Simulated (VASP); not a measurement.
Given:

```
CELL_PARAMETERS angstrom
      3.79055     0.00000     0.00000
      0.00000     3.79055     0.00000
      0.00000     0.00000     3.79055
ATOMIC_POSITIONS crystal
  Cr 0.00000 0.00000 0.00000
  Rh 0.00000 0.50000 0.50000
  Rh 0.50000 0.00000 0.50000
  Rh 0.50000 0.50000 0.00000
```

All values below come from LDA (Ceperley-Alder, Perdew-Zunger), VASP's LDA PAW potentials (set 64) (plane waves; VASP). Numerical set-up: 300 eV cut-off, 9×9×9 Γ-centred mesh, Gaussian smearing of 0.20 eV, potentials Cr_pv Rh_pv.

At this cut-off the stress carries a Pulay error, which pulls relaxed volumes low. Energy and stress use the plane-wave basis of the starting cell. The run has a spin-polarised start. Other spin orders were not tried in this run.

Q: The ions, cell shape and volume are relaxed. What does this cell relax into?

A: 
```
CELL_PARAMETERS angstrom
      3.70140     0.00000     0.00000
      0.00000     3.70140     0.00000
      0.00000     0.00000     3.70140
ATOMIC_POSITIONS crystal
  Cr 0.00000 0.00000 0.00000
  Rh 0.00000 0.50000 0.50000
  Rh 0.50000 0.00000 0.50000
  Rh 0.50000 0.50000 0.00000
```
Space group Pm-3m (221), at a tolerance of 0.03 Å. The cell ends with 0.00 μB, on the sites 0.00 0.00 0.00 0.00 μB.

Q: How do energy and volume change from the first to the last step?

A: The energy (σ→0) changes by -59.5 meV/atom and the volume by -6.9 %, in 5 ionic steps.

The structure comes from a computed database's CrRh3 entry (Pm-3m); how it stands against other phases isn't given here. This run relaxes it. Symmetry was kept, so distortions that lower it aren't found. The run is one of a series of settings (EDIFFG = -0.01, IBRION = 2, ISIF = 3, NSW = 50 against the base run), some of them coarse on purpose.
